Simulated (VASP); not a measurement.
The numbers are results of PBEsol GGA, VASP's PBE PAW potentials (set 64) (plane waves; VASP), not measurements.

Input for VASP

### KPOINTS
```
Regular mesh
0
gamma
  12 12 12
```

**INCAR**
```
SYSTEM = F
PREC = Accurate
ENCUT = 520
EDIFF = 1E-6
NELM = 100
ALGO = Normal
LREAL = .FALSE.
LASPH = .TRUE.
ISMEAR = 0
SIGMA = 0.05
GGA = PS
LWAVE = .FALSE.
LCHARG = .FALSE.
IBRION = 2
ISIF = 3
NSW = 60
EDIFFG = -0.01
```

### POSCAR
```
F
1
   -1.3617180000     1.3617180000     1.3617180000
    1.3617180000    -1.3617180000     1.3617180000
    1.3617180000     1.3617180000    -1.3617180000
F
1
Direct
  0.0000000000   0.0000000000   0.0000000000
```

POTCAR, in this order: F (PBE.64 set). Program: vasp_std.

The resulting files:

### OSZICAR
```
       N       E                     dE             d eps       ncg     rms          rms(c)
DAV:   1     0.983387768529E+01    0.98339E+01   -0.38041E+03  1141   0.866E+02
DAV:   2    -0.916155657013E+00   -0.10750E+02   -0.10501E+02  1183   0.117E+02
DAV:   3    -0.953727637160E+00   -0.37572E-01   -0.37533E-01  1239   0.791E+00
DAV:   4    -0.953754284942E+00   -0.26648E-04   -0.26648E-04  1155   0.212E-01
DAV:   5    -0.953754321691E+00   -0.36750E-07   -0.36860E-07  1260   0.715E-03    0.521E-01
DAV:   6    -0.948771741325E+00    0.49826E-02   -0.17900E-02  1043   0.136E+00    0.134E-01
DAV:   7    -0.948700458624E+00    0.71283E-04   -0.15176E-03  1148   0.410E-01    0.510E-02
DAV:   8    -0.948773911682E+00   -0.73453E-04   -0.43273E-05  1085   0.881E-02    0.346E-03
DAV:   9    -0.948774143255E+00   -0.23157E-06   -0.72416E-08   791   0.389E-03
   1 F= -.94877414E+00 E0= -.94615285E+00  d E =-.948774E+00
       N       E                     dE             d eps       ncg     rms          rms(c)
DAV:   1    -0.117853221303E+01   -0.22976E+00   -0.51937E+00  1008   0.279E+01    0.363E+00
DAV:   2    -0.981023771319E+00    0.19751E+00   -0.62478E-01  1008   0.814E+00    0.101E+00
DAV:   3    -0.967175848656E+00    0.13848E-01   -0.55657E-02  1022   0.246E+00    0.189E-01
DAV:   4    -0.966155201840E+00    0.10206E-02   -0.96710E-04  1022   0.414E-01    0.124E-02
DAV:   5    -0.966163604798E+00   -0.84030E-05   -0.10287E-05  1092   0.472E-02    0.603E-03
DAV:   6    -0.966169158336E+00   -0.55535E-05   -0.16605E-06  1022   0.166E-02    0.414E-04
DAV:   7    -0.966169071596E+00    0.86740E-07   -0.14685E-08   539   0.133E-03
   2 F= -.96616907E+00 E0= -.96369433E+00  d E =-.173949E-01
       N       E                     dE             d eps       ncg     rms          rms(c)
DAV:   1    -0.108633307199E+01   -0.12016E+00   -0.28544E+00  1008   0.208E+01    0.268E+00
DAV:   2    -0.979226607402E+00    0.10711E+00   -0.32945E-01  1008   0.597E+00    0.760E-01
DAV:   3    -0.971287036992E+00    0.79396E-02   -0.32072E-02  1008   0.188E+00    0.136E-01
DAV:   4    -0.970736685785E+00    0.55035E-03   -0.53845E-04  1022   0.315E-01    0.882E-03
DAV:   5    -0.970741660383E+00   -0.49746E-05   -0.44656E-06  1085   0.313E-02    0.448E-03
DAV:   6    -0.970745138523E+00   -0.34781E-05   -0.90016E-07   525   0.126E-02    0.305E-04
DAV:   7    -0.970745078483E+00    0.60040E-07   -0.36654E-08   525   0.234E-03
   3 F= -.97074508E+00 E0= -.96837025E+00  d E =-.219709E-01
       N       E                     dE             d eps       ncg     rms          rms(c)
DAV:   1    -0.971733228221E+00   -0.98809E-03   -0.23775E-02  1008   0.189E+00    0.244E-01
DAV:   2    -0.970845760373E+00    0.88747E-03   -0.26805E-03  1008   0.540E-01    0.695E-02
DAV:   3    -0.970778169018E+00    0.67591E-04   -0.27649E-04  1022   0.174E-01    0.117E-02
DAV:   4    -0.970774055560E+00    0.41135E-05   -0.46891E-06  1022   0.298E-02    0.764E-04
DAV:   5    -0.970774177462E+00   -0.12190E-06   -0.25516E-08   525   0.222E-03
   4 F= -.97077418E+00 E0= -.96840816E+00  d E =-.220000E-01
```

### OUTCAR
```
------------------------ aborting loop because EDIFF is reached ----------------------------------------
  FORCE on cell =-STRESS in cart. coord.  units (eV):
  Direction    XX          YY          ZZ          XY          YZ          ZX
  --------------------------------------------------------------------------------------
  Total        0.0012070      0.0012070      0.0012070     -0.0000000      0.0000000     -0.0000000
  in kB        0.2128995      0.2128995      0.2128995     -0.0000000      0.0000000     -0.0000000
  external PRESSURE =       0.2128995 kB  Pullay stress =       0.0000000 kB
  volume of cell :        9.08
      direct lattice vectors                 reciprocal lattice vectors
    -1.314403326  1.314403326  1.314403326     0.000000000  0.380400742  0.380400742
     1.314403326 -1.314403326  1.314403326     0.380400742  0.000000000  0.380400742
     1.314403326  1.314403326 -1.314403326     0.380400742  0.380400742  0.000000000
 POSITION                                       TOTAL-FORCE (eV/Angst)
 -----------------------------------------------------------------------------------
      0.00000      2.62881      0.00000        -0.000000     -0.000000      0.000000
 -----------------------------------------------------------------------------------
    total drift:                               -0.000000     -0.000000      0.000000
  FREE ENERGIE OF THE ION-ELECTRON SYSTEM (eV)
  ---------------------------------------------------
  free  energy   TOTEN  =        -0.9707741775 eV

  energy  without entropy=       -0.9660421423  energy(sigma->0) =       -0.96840816

 reached required accuracy - stopping structural energy minimisation
```
(Selected blocks of OUTCAR.)

### CONTCAR
```
F
   1.00000000000000
    -1.3144033259377219    1.3144033259377219    1.3144033259377219
     1.3144033259377219   -1.3144033259377219    1.3144033259377219
     1.3144033259377219    1.3144033259377219   -1.3144033259377219
  F
     1
Direct
     1.0000000000000000    0.0000000000000000    1.0000000000000000
```

Energy and stress use the plane-wave basis of the starting cell.

The structure was generated: F was put into the bcc type (Im-3m), which need not be its known phase. This run relaxes it without spin polarisation, so a magnetic state of lower energy isn't ruled out. Symmetry was kept, so distortions that lower it aren't found.
